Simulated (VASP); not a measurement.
Input:

```xyz
2
Lattice="3.1423 0.0000 0.0000 0.0000 3.1423 0.0000 0.0000 0.0000 3.1423" Properties=species:S:1:pos:R:3 pbc="T T T"
Sc     1.5711     1.5711     1.5711
Co     0.0000     0.0000     0.0000
```

All values below come from r2SCAN meta-GGA, VASP's PBE PAW potentials (set 64) (plane waves; VASP). Settings: 400 eV cut-off, 10×10×10 Γ-centred mesh, first-order Methfessel-Paxton smearing of 0.10 eV, potentials Sc_sv Co.

The run has a spin-polarised start.

Q: What does the run give for the cell moment, energy per atom (σ→0), band gap (on the k-mesh) with the smallest direct gap where there is one?

A: 
- band gap (on the k-mesh) = none (metal, semimetal or under 0.01 eV)
- cell moment = 0.22 μB
- energy per atom (σ→0) = -12.606 eV/atom

Q: Give the moment on each site (PAW-sphere projection).

A: 
```
site  moment (μB)
----  -----------
Sc1         -0.49
Co2          1.09
```

The absolute energy has meaning only against runs of the same code, potentials and settings.

The structure comes from a computed database's ScCo entry (Pm-3m); how it stands against other phases isn't given here. The run was a cell relaxation at this level, which met its force criterion at the first step with the cell unchanged (pressure 0.02 GPa).
